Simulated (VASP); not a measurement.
Level of theory: PBE GGA with D3 dispersion (zero damping), VASP's PBE PAW potentials (set 64) (plane waves; VASP).

A VASP calculation is set up with these files.

**INCAR**
```
! general
SYSTEM   =  CoGa
PREC     =  Accurate
ENCUT    =  520
LREAL    =  F   ! projection in real space or not
LASPH    =  T   ! aspherical one-centre terms
ICHARG   =  11

! electronic loop
EDIFF    =  1E-7
NELM     =  100   ! most electronic steps
ALGO     =  Normal   ! blocked Davidson
LMAXMIX  =  4

! smearing
ISMEAR   =  0   ! Gaussian
SIGMA    =  0.05   ! width (eV)

! functional
GGA      =  PE   ! PBE
IVDW     =  11

! output
LWAVE    =  F
LCHARG   =  F
LORBIT   =  11   ! lm-projected
```

### KPOINTS
```
k-points along high-symmetry lines
15
Line-mode
Reciprocal
  0.000000   0.000000   0.000000 ! GAMMA
  0.000000   0.500000   0.000000 ! X

  0.000000   0.500000   0.000000 ! X
  0.500000   0.500000   0.000000 ! M

  0.500000   0.500000   0.000000 ! M
  0.000000   0.000000   0.000000 ! GAMMA

  0.000000   0.000000   0.000000 ! GAMMA
  0.500000   0.500000   0.500000 ! R

  0.500000   0.500000   0.500000 ! R
  0.000000   0.500000   0.000000 ! X

  0.500000   0.500000   0.500000 ! R
  0.500000   0.500000   0.000000 ! M
```

### POSCAR
```
CoGa
2.8504770
  1.0000000373   0.0000000000   0.0000000000
  0.0000000000   1.0000000373   0.0000000000
  0.0000000000   0.0000000000   1.0000000373
Ga Co
1 1
Cartesian
  0.5000000186   0.5000000186   0.5000000186
  0.0000000000   0.0000000000   0.0000000000
```

POTCAR, in this order: Ga_d Co (PBE.64 set). Program: vasp_std. Read from the step before: CHGCAR.

The run wrote:

OSZICAR:
```
       N       E                     dE             d eps       ncg     rms          rms(c)
DAV:   1     0.100013161330E+03    0.10001E+03   -0.11000E+04  2852   0.266E+03
DAV:   2    -0.447037331330E+01   -0.10448E+03   -0.10167E+03  2763   0.355E+02
DAV:   3    -0.928929068456E+01   -0.48189E+01   -0.47836E+01  3386   0.816E+01
DAV:   4    -0.935776654991E+01   -0.68476E-01   -0.68462E-01  3658   0.880E+00
DAV:   5    -0.935954993487E+01   -0.17834E-02   -0.17834E-02  3497   0.115E+00
DAV:   6    -0.935962133708E+01   -0.71402E-04   -0.71403E-04  3927   0.178E-01
DAV:   7    -0.935962219614E+01   -0.85906E-06   -0.86015E-06  3601   0.197E-02
DAV:   8    -0.935962220840E+01   -0.12266E-07   -0.10969E-07  2847   0.237E-03
   1 F= -.10076280E+02 E0= -.10074804E+02  d E =-.295099E-02
```

### OUTCAR
```
 val. band max:       10.2407745441   @ k =   0.2500   0.5000   0.0000

 cond. band min:      10.2639502368   @ k =   0.2143   0.5000   0.0000



 k-point     1 :       0.0000    0.0000    0.0000
  band No.  band energies     occupation
      1      -5.0490      2.00000
      2      -5.0490      2.00000
      3      -4.6734      2.00000
      4      -4.6734      2.00000
      5      -4.6734      2.00000
      6      -2.1361      2.00000
      7       7.5317      2.00000
      8       7.5317      2.00000
      9       9.4212      2.00000
     10       9.4212      2.00000
     11       9.4212      2.00000
     12      15.4965      0.00000
     13      15.4965      0.00000
     14      15.4965      0.00000
     15      21.4256      0.00000

 k-point     2 :       0.0000    0.0357    0.0000
  band No.  band energies     occupation
      1      -5.0482      2.00000
      2      -5.0453      2.00000
      3      -4.6747      2.00000
      4      -4.6747      2.00000
      5      -4.6731      2.00000
      6      -2.1115      2.00000
      7       7.5281      2.00000
      8       7.5345      2.00000
      9       9.4037      2.00000
     10       9.4037      2.00000
     11       9.4213      2.00000
     12      15.2863      0.00000
     13      15.5411      0.00000
     14      15.5411      0.00000
     15      21.4297      0.00000

 k-point     3 :       0.0000    0.0714    0.0000
  band No.  band energies     occupation
      1      -5.0460      2.00000
      2      -5.0344      2.00000
      3      -4.6787      2.00000
      4      -4.6787      2.00000
      5      -4.6721      2.00000
      6      -2.0375      2.00000
      7       7.5148      2.00000
      8       7.5426      2.00000
      9       9.3530      2.00000
     10       9.3530      2.00000
     11       9.4214      2.00000
     12      14.7420      0.00000
     13      15.6732      0.00000
     14      15.6732      0.00000
     15      21.4418      0.00000

...
```

The density is held fixed in this step, so its total energy and stress have no physical meaning. CoGa is a metal here: the printed valence band maximum and conduction band minimum are only the levels nearest the Fermi level among the sampled k-points, and their difference is no band gap.

The compound is CoGa in the CsCl type structure. It was relaxed first. The run is not spin-polarised, so no magnetic state was tried.
